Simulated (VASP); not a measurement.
# NaAcTe2 (R-3m) in VASP: notebook

One crystal, NaAcTe2, is run at these levels: PBE; tasks: single point, relaxation of shape and atoms at fixed volume.

All numbers are computed with VASP 6.6.1; they aren't measurements. Logs are shortened: lines on timing, memory, paths and dates and some standing lists are left out, and cuts for length are marked.

## (1) The structure

The structure is trigonal, space group R-3m (No. 166). Conventional cell: a = 4.785 Å, b = 4.785 Å, c = 22.749 Å, α = 90.00°, β = 90.00°, γ = 120.00°. Na (site symmetry -3m) is surrounded by 6 Te at 3.36 Å. Around Ac (site symmetry -3m) lie 6 Te at 3.34 Å. Te (site symmetry 3m) is surrounded by 3 Ac at 3.34 Å and 3 Na at 3.36 Å.

The cell comes from a database or a generator and needn't be the stable form of this composition.

## (2) Single point, PBE

The input, INCAR:

```
PREC     = Accurate       # precision mode
ENCUT    = 520            # plane-wave cutoff, eV
EDIFF    = 1E-6           # SCF threshold, eV
ISMEAR   = 0              # smearing method
SIGMA    = 0.05           # smearing width, eV
LREAL    = F              # projectors in reciprocal space
LASPH    = T              # aspherical terms in the spheres
NELM     = 60             # most SCF steps
ALGO     = Fast           # electronic algorithm
ISIF     = 2              # what is computed and relaxed
LWAVE    = F              # write WAVECAR
LCHARG   = F              # write CHGCAR
GGA      = PE             # functional
NBANDS   = 23             # bands
```

The input, KPOINTS:

```
Automatic mesh
0
Gamma
  6 6 6
```

The input, POSCAR:

```
NaAcTe2
1.0
    2.3926644935      1.3814054894      7.5831528756
   -2.3926644935      1.3814054894      7.5831528756
    0.0000000000     -2.7628109789      7.5831528756
Na Ac Te
1 1 2
Direct
    0.5000000000      0.5000000000      0.5000000000
    0.0000000000      0.0000000000      0.0000000000
    0.2507302778      0.2507302778      0.2507302778
    0.7492697222      0.7492697222      0.7492697222
```

Potentials or basis: VASP PAW PBE potentials, release 64 (Na_pv, Ac, Te).

On the command line:

```
> cat potpaw_PBE.64/Na_pv/POTCAR potpaw_PBE.64/Ac/POTCAR potpaw_PBE.64/Te/POTCAR > POTCAR
> mpirun -np 1 vasp_std > vasp.out
```

OUTCAR:

```text
PREC = Accurate
   ENCUT = 520
   EDIFF = 1E-6
   ISMEAR = 0
   LREAL = F
   LASPH = T
   NELM = 60
   ISIF = 2
   GGA = PE

 ion  position               nearest neighbor table
   1  0.500  0.500  0.500-
   2  0.000  0.000  0.000-   4 3.34   4 3.34   3 3.34   3 3.34   4 3.34   3 3.34
   3  0.251  0.251  0.251-   2 3.34   2 3.34   2 3.34
   4  0.749  0.749  0.749-   2 3.34   2 3.34   2 3.34

  LATTYP: Found a trigonal (rhomboedric) cell.
 ALAT       =     8.0707702259
 COS(alpha) =     0.8242223561

  Lattice vectors:

 A1 = (   2.3926644935,   1.3814054894,   7.5831528756)
 A2 = (  -2.3926644935,   1.3814054894,   7.5831528756)
 A3 = (   0.0000000000,  -2.7628109789,   7.5831528756)

Analysis of symmetry for initial positions (statically):
=====================================================================
 Subroutine PRICEL returns:
 Original cell was already a primitive cell.

 Routine SETGRP: Setting up the symmetry group for a
 trigonal (rhombohedral) supercell.

 Subroutine GETGRP returns: Found 12 space group operations
 (whereof 12 operations were pure point group operations)
 out of a pool of 12 trial point group operations.

The static configuration has the point symmetry D_3d.

Analysis of symmetry for dynamics (positions and initial velocities):
=====================================================================
 Subroutine PRICEL returns:
 Original cell was already a primitive cell.

 Routine SETGRP: Setting up the symmetry group for a
 trigonal (rhombohedral) supercell.

 Subroutine GETGRP returns: Found 12 space group operations
 (whereof 12 operations were pure point group operations)
 out of a pool of 12 trial point group operations.

The dynamic configuration has the point symmetry D_3d.

 Subroutine INISYM returns: Found 12 space group operations
 (whereof 12 operations are pure point group operations),
 and found     1 'primitive' translations

----------------------------------------------------------------------------------------

                                     Primitive cell

  volume of cell :     150.3848

  direct lattice vectors                    reciprocal lattice vectors
     2.392664493  1.381405489  7.583152876     0.208972048  0.120650068  0.043957090
    -2.392664493  1.381405489  7.583152876    -0.208972048  0.120650068  0.043957090
     0.000000000 -2.762810979  7.583152876     0.000000000 -0.241300137  0.043957090

[... 87 lines left out ...]
   EDIFF  = 0.1E-05   stopping-criterion for ELM
   LREAL  =      F    real-space projection
   EDIFFG = 0.1E-04   stopping-criterion for IOM
   NSW    =      0    number of steps for IOM
   IBRION =     -1    ionic relax: 0-MD 1-quasi-New 2-CG
   NFREE  =      0    steps in history (QN), initial steepest desc. (CG)
   ISIF   =      2    stress and relaxation
   ISYM   =      2    0-nonsym 1-usesym 2-fastsym
   POTIM  = 0.5000    time-step for ionic-motion
   TEBEG  =    0.0;   TEEND  =   0.0 temperature during run
   PSTRESS=    0.0 pullay stress
   NELECT =      30.0000    total number of electrons
   NUPDOWN=      -1.0000    fix difference up-down
   EMIN   =  10.00;   EMAX   =-10.00  energy-range for DOS
   EFERMI =   0.00;   METHOD = LEGACY
   ISMEAR =     0;   SIGMA  =   0.05  broadening in eV -4-tet -1-fermi 0-gaus
   EFERMI_NEDOS =   21; number of points for ismear=-14 and -15
   IALGO  =     68    algorithm
   IMIX   =      4    mixing-type and parameters
     AMIX     =   0.40;   BMIX     =  1.00
     AMIX_MAG =   1.60;   BMIX_MAG =  1.00
  volume/ion in A,a.u.               =      37.60       253.71
  Fermi-wavevector in a.u.,A,eV,Ry     =   0.956564  1.807643 12.449523  0.915014
  Thomas-Fermi vector in A             =   2.085503
   LORBIT       =      0    0 simple, 1 ext, 2 COOP (PROOUT), +10 PAW based schemes
   GGA     = PE    functional components
   LHFCALC =     F    Hartree Fock is set to
   AEXX    =    0.0000 exact exchange contribution
   IVDW    =     0    specifies the selected vdW correction
   LEPSILON=     F    determine dielectric tensor
   LRPA    =     F    only Hartree local field effects (RPA)
 non-spin polarized calculation
 RMM-DIIS sequential band-by-band and
 Gauss-broadening in eV      SIGMA  =   0.05
  energy-cutoff  :      520.00
  volume of cell :      150.38
 maximum number of plane-waves:      4070
   NGX = 29   NGY = 29   NGZ = 29

 number of electron      29.9999997 magnetization

 Free energy of the ion-electron system (eV)
  ---------------------------------------------------
  ext. energy  EPLUGINS =         0.00000000
  ---------------------------------------------------
  free energy    TOTEN  =       -17.24524763 eV

  energy without entropy =      -17.24524763  energy(sigma->0) =      -17.24524763

 E-fermi :   3.4852     XC(G=0):  -8.3512

 val. band max:        3.1928418097   @ k =   0.0000   0.0000   0.0000
 cond. band min:       4.9259305162   @ k =   0.5000   0.5000   0.0000
 fundamental gap:      1.7330887065
 Fermi energy:         3.4851746445

 k-point     1 :       0.0000    0.0000    0.0000
  band No.  band energies     occupation
      1     -31.4525      2.00000
      2     -20.1433      2.00000
      3     -20.1399      2.00000
      4     -20.1399      2.00000
      5     -11.3577      2.00000
      6     -11.1051      2.00000
[... 613 lines left out ...]
     22       8.4417      0.00000
     23       8.7654      0.00000

 [... further k-points ...]

------------------------ aborting loop because EDIFF is reached ----------------------------------------

  FORCE on cell =-STRESS in cart. coord.  units (eV):
  Direction    XX          YY          ZZ          XY          YZ          ZX
  --------------------------------------------------------------------------------------
  -------------------------------------------------------------------------------------
  Total       -0.0912949     -0.0912949     -0.0811214      0.0000000      0.0000000      0.0000000
  in kB       -0.9726426     -0.9726426     -0.8642554      0.0000000      0.0000000      0.0000000
  external PRESSURE =      -0.9365135 kB  Pullay stress =       0.0000000 kB

 VOLUME and BASIS-vectors are now :
 -----------------------------------------------------------------------------
  energy-cutoff  :      520.00
  volume of cell :      150.38
      direct lattice vectors                 reciprocal lattice vectors
     2.392664493  1.381405489  7.583152876     0.208972048  0.120650068  0.043957090
    -2.392664493  1.381405489  7.583152876    -0.208972048  0.120650068  0.043957090
     0.000000000 -2.762810979  7.583152876     0.000000000 -0.241300137  0.043957090

 POSITION                                       TOTAL-FORCE (eV/Angst)
 -----------------------------------------------------------------------------------
      0.00000     -0.00000     11.37473        -0.000000      0.000000      0.000000
      0.00000      0.00000      0.00000         0.000000      0.000000      0.000000
      0.00000     -0.00000      5.70398        -0.000000      0.000000     -0.009114
      0.00000     -0.00000     17.04548        -0.000000     -0.000000      0.009114
 -----------------------------------------------------------------------------------
    total drift:                                0.000000      0.000000      0.000000

  FREE ENERGIE OF THE ION-ELECTRON SYSTEM (eV)
  ---------------------------------------------------
  free  energy   TOTEN  =       -17.2452476320 eV

  energy  without entropy=      -17.2452476320  energy(sigma->0) =      -17.24524763
```

It took 4.5 min on 1 thread of Intel Xeon 6975P-C (Granite Rapids), shared host; peak memory 0.57 GiB.

Results:

| Item | Value |
| --- | --- |
| Free energy | -17.2452 eV |
| Pressure | -0.1 GPa |
| Largest force | 0.009 eV/Å |
| Band gap on the k mesh | 1.73 eV, indirect (least direct gap 2.29 eV) |

Forces in eV/Å, atoms in the order of the input:
```
Na   0.000  0.000  0.000
Ac   0.000  0.000  0.000
Te   0.000  0.000 -0.009
Te   0.000  0.000  0.009
```

Levels at points of the mesh, in eV from the valence-band top:
| k point | band 13 | band 14 | band 15 | band 16 | band 17 | band 18 |
| --- | --- | --- | --- | --- | --- | --- |
| (0.00, 0.00, 0.00) | -0.07 | -0.07 | 0.00 | 2.70 | 2.86 | 2.86 |
| (0.50, 0.00, 0.00) | -1.29 | -0.61 | -0.38 | 2.21 | 4.19 | 4.43 |
| (0.50, 0.50, 0.00) | -0.88 | -0.63 | -0.55 | 1.73 | 3.57 | 3.74 |
| (0.50, 0.50, 0.50) | -1.16 | -0.21 | -0.21 | 2.70 | 2.91 | 2.91 |

Caveat: spin-orbit coupling is left out, which moves the levels of the heavy elements. A k mesh can miss the band edges.

## (3) Relaxation of shape and atoms at fixed volume, PBE

The input, INCAR:

```
  ALGO = Normal
  EDIFF = 1E-7
  EDIFFG = -0.01
  ENCUT = 600
  GGA = PE
  IBRION = 2
  ISIF = 4
  ISMEAR = 0
  LASPH = T
  LCHARG = F
  LREAL = F
  LWAVE = F
  NELM = 60
  NSW = 60
  PREC = Accurate
  SIGMA = 0.05
```

The input, KPOINTS:

```
k-points
0
Gamma
  6 6 6
```

The input, POSCAR:

```
NaAcTe2
1.0
    2.3915968569      1.3807890891      7.5899248019
   -2.3915968569      1.3807890891      7.5899248019
    0.0000000000     -2.7615781783      7.5899248019
Na Ac Te
1 1 2
Direct
    0.5000000000      0.5000000000      0.5000000000
    0.0000000000      0.0000000000      0.0000000000
    0.2505127186      0.2505127186      0.2505127186
    0.7494872814      0.7494872814      0.7494872814
```

Potentials or basis: VASP PAW PBE potentials, release 64 (Na_pv, Ac, Te).

On the command line:

```
> cat potpaw_PBE.64/Na_pv/POTCAR potpaw_PBE.64/Ac/POTCAR potpaw_PBE.64/Te/POTCAR > POTCAR
> mpirun -np 1 vasp_std > vasp.out
```

It took 8.1 min on 1 thread of Intel Xeon 6975P-C (Granite Rapids), shared host; peak memory 0.82 GiB.

The run converged. Its results:

```yaml
Free_energy: -17.2453 eV
Energy_gained_by_relaxing: 0.0 meV/atom
Ionic_steps: 3
Pressure_after_relaxing: -0.1 GPa
Band_gap_on_the_k_mesh: 1.73 eV, indirect (least direct gap 2.28 eV)
```

Final structure:
```xyz
4
Lattice="2.3927 1.3814 7.5827 -2.3927 1.3814 7.5827 0.0000 -2.7629 7.5827" Properties=species:S:1:pos:R:3 pbc="T T T"
Na    0.0000    0.0000   11.3741
Ac    0.0000    0.0000    0.0000
Te    0.0000    0.0000    5.7014
Te    0.0000    0.0000   17.0468
```

Levels at points of the mesh, in eV from the valence-band top:
```tsv
k point	band 12	band 13	band 14	band 15	band 16	band 17	band 18	band 19
(0.00, 0.00, 0.00)	-1.24	-0.07	-0.07	0.00	2.69	2.85	2.85	3.24
(0.50, 0.00, 0.00)	-1.56	-1.29	-0.61	-0.38	2.21	4.19	4.42	4.57
(0.50, 0.50, 0.00)	-1.10	-0.88	-0.63	-0.56	1.73	3.56	3.74	4.61
(0.50, 0.50, 0.50)	-1.16	-1.16	-0.21	-0.21	2.70	2.91	2.91	3.93
```

Caveat: spin-orbit coupling is left out, which moves the levels of the heavy elements. A k mesh can miss the band edges.

(Part 1 of 3 ends here.)
